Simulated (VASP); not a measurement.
Level of theory: LDA (Ceperley-Alder, Perdew-Zunger), VASP's LDA PAW potentials (set 64) (plane waves; VASP 6.6.1).

The input files of a VASP run:

**KPOINTS**
```
Automatic mesh
0
Gamma
15 15 15
0 0 0
```

**POSCAR**
```
NbN
1
    0.0000000000     2.1412331131     2.1412331131
    2.1412331131    -0.0000000000     2.1412331131
    2.1412331131     2.1412331131     0.0000000000
Nb N
1 1
Direct
  0.0000000000   0.0000000000   0.0000000000
  0.5000000000   0.5000000000   0.5000000000
```

INCAR:
```
SYSTEM = NbN
PREC = Accurate
ENCUT = 620
EDIFF = 1E-6
NELM = 100
ALGO = Normal
LREAL = .FALSE.
LASPH = .TRUE.
ISMEAR = 1
SIGMA = 0.1
LMAXMIX = 4
LWAVE = .FALSE.
LCHARG = .FALSE.
IBRION = 2
ISIF = 3
NSW = 40
EDIFFG = -0.02
PSTRESS = 200
```

POTCAR, in this order: Nb_sv N (LDA.64 set). Program: vasp_std.

The resulting files:

**OSZICAR**
```
       N       E                     dE             d eps       ncg     rms          rms(c)
DAV:   1     0.208313195107E+03    0.20831E+03   -0.11445E+04  3120   0.170E+03
DAV:   2    -0.120232719849E+02   -0.22034E+03   -0.21143E+03  3675   0.574E+02
DAV:   3    -0.254807987885E+02   -0.13458E+02   -0.12773E+02  4531   0.120E+02
DAV:   4    -0.261885516703E+02   -0.70775E+00   -0.69347E+00  4445   0.259E+01
DAV:   5    -0.262251817401E+02   -0.36630E-01   -0.36621E-01  4918   0.485E+00    0.139E+01
DAV:   6    -0.229369023633E+02    0.32883E+01   -0.15032E+01  5088   0.406E+01    0.488E+00
DAV:   7    -0.228086263460E+02    0.12828E+00   -0.66726E-01  4723   0.957E+00    0.317E+00
DAV:   8    -0.227902576014E+02    0.18369E-01   -0.15399E-01  4300   0.410E+00    0.873E-01
DAV:   9    -0.227868861605E+02    0.33714E-02   -0.31449E-02  4071   0.165E+00    0.459E-01
DAV:  10    -0.227867924554E+02    0.93705E-04   -0.27307E-03  5259   0.612E-01    0.162E-01
DAV:  11    -0.227867150932E+02    0.77362E-04   -0.44309E-04  4059   0.218E-01    0.325E-02
DAV:  12    -0.227867144678E+02    0.62537E-06   -0.24149E-05  4089   0.604E-02    0.825E-03
DAV:  13    -0.227867140979E+02    0.36993E-06   -0.18746E-06  2866   0.174E-02
   1 F= -.20335726E+02 E0= -.20335718E+02  d E =-.203357E+02
       N       E                     dE             d eps       ncg     rms          rms(c)
DAV:   1    -0.227803470098E+02    0.63675E-02   -0.40170E-02  3190   0.334E+00    0.287E-01
DAV:   2    -0.227794755435E+02    0.87147E-03   -0.27436E-03  4199   0.835E-01    0.102E-01
DAV:   3    -0.227792744347E+02    0.20111E-03   -0.11214E-03  5833   0.393E-01    0.494E-02
DAV:   4    -0.227792924420E+02   -0.18007E-04   -0.32037E-05  4259   0.624E-02    0.259E-02
DAV:   5    -0.227793114264E+02   -0.18984E-04   -0.63390E-05  5385   0.544E-02    0.793E-03
DAV:   6    -0.227793117328E+02   -0.30639E-06   -0.13593E-06  2429   0.101E-02
   2 F= -.20335592E+02 E0= -.20335587E+02  d E =0.133291E-03
       N       E                     dE             d eps       ncg     rms          rms(c)
DAV:   1    -0.227858439287E+02   -0.65325E-02   -0.24840E-02  3170   0.262E+00    0.228E-01
DAV:   2    -0.227852902723E+02    0.55366E-03   -0.16946E-03  4186   0.654E-01    0.830E-02
DAV:   3    -0.227851571786E+02    0.13309E-03   -0.70874E-04  5759   0.311E-01    0.381E-02
DAV:   4    -0.227851677157E+02   -0.10537E-04   -0.20113E-05  4234   0.496E-02    0.197E-02
DAV:   5    -0.227851786791E+02   -0.10963E-04   -0.36427E-05  5489   0.395E-02    0.619E-03
DAV:   6    -0.227851789441E+02   -0.26496E-06   -0.65771E-07  2040   0.779E-03
   3 F= -.20335737E+02 E0= -.20335730E+02  d E =-.113248E-04
```

### OUTCAR
```
------------------------ aborting loop because EDIFF is reached ----------------------------------------
  FORCE on cell =-STRESS in cart. coord.  units (eV):
  Direction    XX          YY          ZZ          XY          YZ          ZX
  --------------------------------------------------------------------------------------
  Total        2.4577683      2.4577683      2.4577683     -0.0000000     -0.0000000      0.0000000
  in kB      200.6798569    200.6798569    200.6798569     -0.0000000     -0.0000000      0.0000000
  external PRESSURE =       0.6798569 kB  Pullay stress =     200.0000000 kB
  volume of cell :       19.62
      direct lattice vectors                 reciprocal lattice vectors
     0.000000000  2.140782673  2.140782673    -0.233559439  0.233559439  0.233559439
     2.140782673  0.000000000  2.140782673     0.233559439 -0.233559439  0.233559439
     2.140782673  2.140782673 -0.000000000     0.233559439  0.233559439 -0.233559439
  FREE ENERGIE OF THE ION-ELECTRON SYSTEM (eV)
  ---------------------------------------------------
  free  energy   TOTEN  =       -22.7851789441 eV

  energy  without entropy=      -22.7851579901  energy(sigma->0) =      -22.78517196
  enthalpy is  TOTEN    =       -20.3357369898 eV   P V=        2.4494419543

 reached required accuracy - stopping structural energy minimisation
```
(Selected blocks of OUTCAR.)

CONTCAR:
```
NbN
   1.00000000000000
     0.0000000000000000    2.1407826733500852    2.1407826733500852
     2.1407826733500852    0.0000000000000000    2.1407826733500852
     2.1407826733500852    2.1407826733500852   -0.0000000000000000
  Nb              N
     1     1
Direct
     0.0000000000000000    0.0000000000000000    0.0000000000000000
     0.5000000000000000    0.5000000000000000    0.5000000000000000
```

### OUTCAR
```
 val. band max:       15.0148396680   @ k =   0.2667   0.0667   0.0000

 cond. band min:      15.0660984670   @ k =   0.4000   0.0667   0.0000


 Fermi energy:        15.0485050549

 k-point     1 :       0.0000    0.0000    0.0000
  band No.  band energies     occupation
      1     -40.9670      2.00000
      2     -16.6884      2.00000
      3     -16.6884      2.00000
      4     -16.6884      2.00000
      5      -2.8131      2.00000
      6      11.5255      2.00000
      7      11.5255      2.00000
      8      11.5255      2.00000
      9      12.8359      2.00000
     10      12.8359      2.00000
     11      12.8359      2.00000
     12      14.9002      2.05676
     13      14.9002      2.05676

 k-point     2 :       0.0667    0.0000    0.0000
  band No.  band energies     occupation
      1     -40.9587      2.00000
      2     -16.7565      2.00000
      3     -16.6935      2.00000
      4     -16.6935      2.00000
      5      -2.6957      2.00000
      6      10.9568      2.00000
      7      11.0669      2.00000
      8      11.0669      2.00000
      9      13.0228      2.00000
     10      13.0228      2.00000
     11      13.1640      2.00000
     12      15.4129     -0.00000
     13      15.4129     -0.00000

 k-point     3 :       0.1333    0.0000    0.0000
  band No.  band energies     occupation
      1     -40.9349      2.00000
      2     -16.9449      2.00000
      3     -16.7081      2.00000
      4     -16.7081      2.00000
      5      -2.3628      2.00000
      6       9.8894      2.00000
      7      10.2102      2.00000
      8      10.2102      2.00000
      9      13.4262      2.00000
     10      13.4262      2.00000
     11      13.6341      2.00000
     12      16.5722     -0.00000
     13      16.5722     -0.00000

 k-point     4 :       0.2000    0.0000    0.0000
  band No.  band energies     occupation
      1     -40.8997      2.00000
      2     -17.2122      2.00000
      3     -16.7295      2.00000
...
```

The compound is NbN in the rock salt structure, the cubic δ form, which competes with hexagonal ones. This run relaxes it under an external pressure of 20 GPa. Symmetry was kept, so distortions that lower it aren't found. VASP warned that the highest band is occupied, so more bands are needed.
